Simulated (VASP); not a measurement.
# H on Au(100): which site?, part 2 of 6

Aim: adsorption energies of H on the high-symmetry sites of Au(100), at a coverage of 1/4.

VASP 6.6.1, plane waves and PAW; the level of theory is named at each step.

So far. Step 3 (The bulk reference, job self-consistent run, k-mesh …): The run ends at a pressure of -0.88 GPa.

### 4. Surface relaxation

Level of this step: PBEsol; plane waves and PAW (Au) (VASP).

System of this step: Au(100). The cell holds 16 atoms: 16 Au. Its edges and angles: a = 5.773 Å, b = 5.773 Å, c = 21.123 Å, α = 90.0°, β = 90.0°, γ = 90.0°. It derives from Au. 4 layers of fcc Au, cut at this functional's lattice. Vacuum lies along c.

The free atoms relax, while those held by selective dynamics keep their cut positions.

The input, INCAR:

```
SYSTEM = Au
PREC = Normal
ENCUT = 320
EDIFF = 1E-05
NELM = 120
ISMEAR = 1
SIGMA = 0.15
LREAL = Auto
ALGO = Fast
GGA = PS
NBANDS = 109
LASPH = .TRUE.
LORBIT = 11
LWAVE = .FALSE.
LCHARG = .FALSE.
KPAR = 2
NCORE = 2
IBRION = 2
NSW = 40
ISIF = 2
EDIFFG = -0.03
POTIM = 0.4
MAXMIX = 40
IDIPOL = 3
LDIPOL = .TRUE.
DIPOL = 0.5 0.5 0.5
```

The input, POSCAR:

```
Au
1.0
    5.7727996902      0.0000000000      0.0000000000
    0.0000000000      5.7727996902      0.0000000000
    0.0000000000      0.0000000000     21.1229787111
Au
16
Selective dynamics
Direct
    0.2500000000      0.2500000000      0.3550635600  F F F
    0.7500000000      0.2500000000      0.3550635600  F F F
    0.2500000000      0.7500000000      0.3550635600  F F F
    0.7500000000      0.7500000000      0.3550635600  F F F
    0.0000000000      0.0000000000      0.4516878500  F F F
    0.5000000000      0.0000000000      0.4516878500  F F F
    0.0000000000      0.5000000000      0.4516878500  F F F
    0.5000000000      0.5000000000      0.4516878500  F F F
    0.2500000000      0.2500000000      0.5483121500  T T T
    0.7500000000      0.2500000000      0.5483121500  T T T
    0.2500000000      0.7500000000      0.5483121500  T T T
    0.7500000000      0.7500000000      0.5483121500  T T T
    0.0000000000      0.0000000000      0.6449364400  T T T
    0.5000000000      0.0000000000      0.6449364400  T T T
    0.0000000000      0.5000000000      0.6449364400  T T T
    0.5000000000      0.5000000000      0.6449364400  T T T
```

The input, KPOINTS:

```
Automatic mesh
0
Gamma
4 4 1
0 0 0
```

The projector-augmented-wave data sets are Au (PBE family, release 64).

Started as:

```bash
$ mpirun -np 4 vasp_std
```

What it wrote:

```text
[banner, memory and clock lines left out]
running    4 mpi-ranks, on    1 nodes
 distrk:  each k-point on    2 cores,    2 groups
 distr:  one band on    2 cores,    1 groups

 POSCAR found type information on POSCAR Au
 POSCAR found :  1 types and      16 ions
 [... a notice as in an earlier step ...]

 LDA part: xc-table for (Slater+PW92), standard interpolation
 POSCAR, INCAR and KPOINTS ok, starting setup
 FFT: planning ... GRIDC
 FFT: planning ... GRID_SOFT
 FFT: planning ... GRID
 WAVECAR not read
 entering main loop
       N       E                     dE             d eps       ncg     rms          rms(c)
DAV:   1     0.968551793994E+03    0.96855E+03   -0.61544E+04  1324   0.948E+02
DAV:   2    -0.639796670774E+01   -0.97495E+03   -0.89421E+03  1550   0.241E+02
DAV:   3    -0.616335370459E+02   -0.55236E+02   -0.53347E+02  1456   0.544E+01
DAV:   4    -0.628983695835E+02   -0.12648E+01   -0.12593E+01  1624   0.829E+00
DAV:   5    -0.629352713890E+02   -0.36902E-01   -0.36818E-01  1515   0.134E+00    0.316E+01
RMM:   6    -0.580727389198E+02    0.48625E+01   -0.13503E+01  1310   0.117E+01    0.219E+01
RMM:   7    -0.579432129294E+02    0.12953E+00   -0.31346E+00  1318   0.448E+00    0.810E+00
RMM:   8    -0.578032356957E+02    0.13998E+00   -0.94771E-01  1315   0.265E+00    0.322E+00
RMM:   9    -0.577388988172E+02    0.64337E-01   -0.10026E-01  1325   0.978E-01    0.573E-01
RMM:  10    -0.577375804180E+02    0.13184E-02   -0.16507E-02  1325   0.355E-01    0.162E-01
RMM:  11    -0.577382171226E+02   -0.63670E-03   -0.24191E-03  1358   0.125E-01    0.112E-01
RMM:  12    -0.577381097150E+02    0.10741E-03   -0.73936E-04  1355   0.594E-02    0.767E-02
RMM:  13    -0.577380497190E+02    0.59996E-04   -0.19749E-04  1320   0.362E-02    0.140E-02
RMM:  14    -0.577380862024E+02   -0.36483E-04   -0.52913E-05  1002   0.165E-02    0.113E-02
RMM:  15    -0.577380960295E+02   -0.98271E-05   -0.97174E-06   784   0.769E-03
   1 F= -.57738096E+02 E0= -.57730717E+02  d E =-.577381E+02
 curvature:   0.00 expect dE= 0.000E+00 dE for cont linesearch  0.000E+00
 trial: gam= 0.00000 g(F)=  0.625E-02 g(S)=  0.000E+00 ort = 0.000E+00 (trialstep = 0.100E+01)
 search vector abs. value=  0.625E-02
 bond charge predicted
       N       E                     dE             d eps       ncg     rms          rms(c)
DAV:   1    -0.577418358932E+02   -0.37497E-02   -0.15760E+00  1403   0.311E+00    0.203E-01
RMM:   2    -0.577430822508E+02   -0.12464E-02   -0.12938E-02  1315   0.429E-01    0.171E-01
RMM:   3    -0.577432304926E+02   -0.14824E-03   -0.21329E-03  1346   0.167E-01    0.684E-02
RMM:   4    -0.577432035870E+02    0.26906E-04   -0.43128E-04  1332   0.704E-02    0.328E-02
RMM:   5    -0.577432440604E+02   -0.40473E-04   -0.12491E-04  1284   0.372E-02    0.126E-02
RMM:   6    -0.577432371735E+02    0.68869E-05   -0.39835E-05  1001   0.190E-02
   2 F= -.57743237E+02 E0= -.57735923E+02  d E =-.514114E-02
[...]
3 F= -.57745828E+02 E0= -.57738615E+02  d E =-.773157E-02
[...]
4 F= -.57745117E+02 E0= -.57738220E+02  d E =-.702095E-02
 curvature:   4.89 expect dE= 0.696E-02 dE for cont linesearch  0.602E-02
 ZBRENT: bracketing found
 ZBRENT: interpolating
 opt :   2.4205  next Energy=   -57.746227 (dE=-0.813E-02)
 bond charge predicted
       N       E                     dE             d eps       ncg     rms          rms(c)
DAV:   1    -0.577446008931E+02    0.51238E-03   -0.20093E+00  1328   0.350E+00    0.246E-01
RMM:   2    -0.577460874060E+02   -0.14865E-02   -0.13519E-02  1314   0.469E-01    0.585E-02
RMM:   3    -0.577463338264E+02   -0.24642E-03   -0.26278E-03  1346   0.181E-01    0.309E-02
RMM:   4    -0.577464028254E+02   -0.68999E-04   -0.65542E-04  1495   0.757E-02    0.173E-02
RMM:   5    -0.577464228782E+02   -0.20053E-04   -0.12596E-04  1172   0.274E-02    0.109E-02
RMM:   6    -0.577464314753E+02   -0.85971E-05   -0.10801E-05   753   0.806E-03
   5 F= -.57746431E+02 E0= -.57739312E+02  d E =-.833545E-02
 curvature:  -0.32 expect dE=-0.371E-04 dE for cont linesearch -0.126E-04
 trial: gam=-0.06036 g(F)=  0.114E-03 g(S)=  0.000E+00 ort = 0.492E-03 (trialstep = 0.128E+01)
 search vector abs. value=  0.777E-04
 reached required accuracy - stopping structural energy minimisation
```

Wall time 2.4 min (4 MPI ranks of Intel Xeon Platinum 8488C (Sapphire Rapids), shared host); peak memory 0.95 GiB.

OUTCAR, selected parts (step 4):

```text
  LATTYP: Found a simple tetragonal cell.
 ALAT       =     5.7727996902
 C/A-ratio  =     3.6590527724

 Subroutine GETGRP returns: Found 16 space group operations
 (whereof  8 operations were pure point group operations)

The static configuration has the point symmetry C_4v.
 The point group associated with its full space group is D_4h.

 Found      6 irreducible k-points:

   k-points           NKPTS =      6   k-points in BZ     NKDIM =      6   number of bands    NBANDS=    109

   dimension x,y,z NGX =    28 NGY =   28 NGZ =   96
   dimension x,y,z NGXF=    56 NGYF=   56 NGZF=  192

   ENCUT  =  320.0 eV  23.52 Ry    4.85 a.u.   8.42  8.42 30.81*2*pi/ulx,y,z

   NELECT =     176.0000    total number of electrons

 dipolmoment           0.000000      0.000000     -0.001638 electrons x Angstroem

 E-fermi :   0.4591

 k-point     1 :       0.0000    0.0000    0.0000
  band No.  band energies     occupation
    ...
     88       0.1769      2.02301
     89       0.4777      0.79277
     90       0.4777      0.79277
     91       0.4966      0.59212
     92       0.4966      0.59212
     93       1.7399     -0.00000
     94       2.5523     -0.00000
     95       2.5523     -0.00000
     96       2.8762     -0.00000
     97       2.8762     -0.00000
    ...

 k-point     2 :       0.2500    0.0000    0.0000
  band No.  band energies     occupation
    ...
     82      -1.4796      2.00000
     83      -1.2912      2.00000
     84      -1.1817      2.00000
     85      -1.1724      2.00000
     86       0.2647      2.06949
     87       0.5176      0.39236
     88       0.5183      0.38629
     89       0.5551      0.12581
     90       1.1696     -0.00000
     91       1.1744     -0.00000
    ...

  Total      -14.7897119    -14.7897119     -3.6772770      0.0000000      0.0000000      0.0000000
  in kB      -33.6621738    -33.6621738     -8.3696788      0.0000000      0.0000000      0.0000000
  external PRESSURE =     -25.2313421 kB  Pullay stress =       0.0000000 kB

  energy-cutoff  :      320.00
  volume of cell :      703.93
      direct lattice vectors                 reciprocal lattice vectors
     5.772799690  0.000000000  0.000000000     0.173226173  0.000000000  0.000000000
     0.000000000  5.772799690  0.000000000     0.000000000  0.173226173  0.000000000
     0.000000000  0.000000000 21.122978711     0.000000000  0.000000000  0.047341808

 POSITION                                       TOTAL-FORCE (eV/Angst)
 -----------------------------------------------------------------------------------
      1.44320      1.44320      7.50000         0.000000      0.000000      0.130765
      4.32960      1.44320      7.50000         0.000000     -0.000000      0.130765
      1.44320      4.32960      7.50000        -0.000000      0.000000      0.130765
      4.32960      4.32960      7.50000         0.000000      0.000000      0.130765
      0.00000      0.00000      9.54099         0.000000     -0.000000     -0.102335
      2.88640      0.00000      9.54099        -0.000000      0.000000     -0.102335
      0.00000      2.88640      9.54099         0.000000      0.000000     -0.102335
      2.88640      2.88640      9.54099        -0.000000     -0.000000     -0.102335
      1.44320      1.44320     11.59676        -0.000000     -0.000000     -0.001252
      4.32960      1.44320     11.59676        -0.000000     -0.000000     -0.001252
      1.44320      4.32960     11.59676        -0.000000     -0.000000     -0.001252
      4.32960      4.32960     11.59676        -0.000000     -0.000000     -0.001252
      0.00000      0.00000     13.61135        -0.000000      0.000000     -0.027178
      2.88640      0.00000     13.61135        -0.000000      0.000000     -0.027178
      0.00000      2.88640     13.61135         0.000000     -0.000000     -0.027178
      2.88640      2.88640     13.61135        -0.000000      0.000000     -0.027178
 -----------------------------------------------------------------------------------
    total drift:                                0.000000      0.000000      0.027697

  FREE ENERGIE OF THE ION-ELECTRON SYSTEM (eV)
  ---------------------------------------------------
  free  energy   TOTEN  =       -57.7464314753 eV

  energy  without entropy=      -57.7250720035  energy(sigma->0) =      -57.73931165

 vacuum level on the upper side and lower side of the slab         5.512         5.523

 total charge
# of ion       s       p       d       tot
------------------------------------------
    1        0.559   0.242   8.760   9.561
    2        0.559   0.242   8.760   9.561
    3        0.559   0.242   8.760   9.561
    4        0.559   0.242   8.760   9.561
    5        0.522   0.350   8.750   9.622
    6        0.522   0.350   8.750   9.622
    7        0.522   0.350   8.750   9.622
    8        0.522   0.350   8.750   9.622
    9        0.524   0.355   8.751   9.630
   10        0.524   0.355   8.751   9.630
   11        0.524   0.355   8.751   9.630
   12        0.524   0.355   8.751   9.630
   13        0.560   0.248   8.761   9.568
   14        0.560   0.248   8.761   9.568
   15        0.560   0.248   8.761   9.568
   16        0.560   0.248   8.761   9.568
--------------------------------------------------
tot          8.660   4.777 140.089 153.526

[... 1 part as in an earlier step ...]

[... 7 further parts left out ...]
```

CONTCAR:

```
Au
   1.00000000000000
     5.7727996902000003    0.0000000000000000    0.0000000000000000
     0.0000000000000000    5.7727996902000003    0.0000000000000000
     0.0000000000000000    0.0000000000000000   21.1229787111000000
  Au
    16
Selective dynamics
Direct
     0.2500000000000000    0.2500000000000000    0.3550635599999978   F   F   F
     0.7500000000000000    0.2500000000000000    0.3550635599999978   F   F   F
     0.2500000000000000    0.7500000000000000    0.3550635599999978   F   F   F
     0.7500000000000000    0.7500000000000000    0.3550635599999978   F   F   F
     0.0000000000000000    0.0000000000000000    0.4516878499999990   F   F   F
     0.5000000000000000    0.0000000000000000    0.4516878499999990   F   F   F
     0.0000000000000000    0.5000000000000000    0.4516878499999990   F   F   F
     0.5000000000000000    0.5000000000000000    0.4516878499999990   F   F   F
     0.2500000000000000    0.2500000000000000    0.5490116139074017   T   T   T
     0.7500000000000000    0.2500000000000000    0.5490116139074017   T   T   T
     0.2500000000000000    0.7500000000000000    0.5490116139074017   T   T   T
     0.7500000000000000    0.7500000000000000    0.5490116139074017   T   T   T
     0.0000000000000000    0.0000000000000000    0.6443858952043447   T   T   T
     0.5000000000000000    0.0000000000000000    0.6443858952043447   T   T   T
     0.0000000000000000    0.5000000000000000    0.6443858952043447   T   T   T
     0.5000000000000000    0.5000000000000000    0.6443858952043447   T   T   T
```

The run keeps the 8 symmetry operations of its start, so it cannot find a distortion of lower symmetry.

The steps of the relaxation:

| step | energy less that of the first step (eV) | largest force (eV/Å) |
| --- | --- | --- |
| 1 | 0.0000 | 0.1582 |
| 2 | -0.0051 | 0.0863 |
| 3 | -0.0077 | 0.0392 |
| 4 | -0.0070 | 0.0920 |
| 5 | -0.0083 | 0.0272 |

The atoms that moved most (Å):

| atom | dx | dy | dz | length |
| --- | --- | --- | --- | --- |
| Au12 | 0.000 | 0.000 | 0.015 | 0.015 |
| Au11 | 0.000 | 0.000 | 0.015 | 0.015 |
| Au10 | 0.000 | 0.000 | 0.015 | 0.015 |
| Au9 | 0.000 | 0.000 | 0.015 | 0.015 |
| Au16 | 0.000 | 0.000 | -0.012 | 0.012 |
| Au15 | 0.000 | 0.000 | -0.012 | 0.012 |
| Au14 | 0.000 | 0.000 | -0.012 | 0.012 |
| Au13 | 0.000 | 0.000 | -0.012 | 0.012 |

The relaxed structure:

```xyz
16
Lattice="5.7728 0.0000 0.0000 0.0000 5.7728 0.0000 0.0000 0.0000 21.1230" Properties=species:S:1:pos:R:3
Au    1.4432    1.4432    7.5000
Au    4.3296    1.4432    7.5000
Au    1.4432    4.3296    7.5000
Au    4.3296    4.3296    7.5000
Au    0.0000    0.0000    9.5410
Au    2.8864    0.0000    9.5410
Au    0.0000    2.8864    9.5410
Au    2.8864    2.8864    9.5410
Au    1.4432    1.4432   11.5968
Au    4.3296    1.4432   11.5968
Au    1.4432    4.3296   11.5968
Au    4.3296    4.3296   11.5968
Au    0.0000    0.0000   13.6113
Au    2.8864    0.0000   13.6113
Au    0.0000    2.8864   13.6113
Au    2.8864    2.8864   13.6113
```

This step gave:

```yaml
electronic_cycles: 38
electrons: 176
free_energy_toten: -57.7464 eV
energy_at_zero_smearing: -57.7393 eV
fermi_energy: 0.4591 eV
dipole_moment: 0, 0, -0.001638 e·Å
```

The run ended after 5 ionic steps, 0.008 eV below its first step, once the forces on the free atoms met EDIFFG = -0.03.

(Continued in part 3 of 6.)

[Lines on the potential files, build, host, timing and source positions are cut from VASP's logs without a mark.]

[Logs are printed without paths, hosts, clocks, repeated set-up lines and the standing remarks that a program may print on its own settings, such as how far it seeks lower states.]

[Hosts, paths, dates, database ids (printed as entryN), source tags and the programs' standing remarks are cut or masked in the printed files.]

[Runs that stopped without an error message from VASP are left out.]

[In band tables of VASP the shares of atoms and orbitals are scaled to a sum of 1 inside the atoms' spheres.]
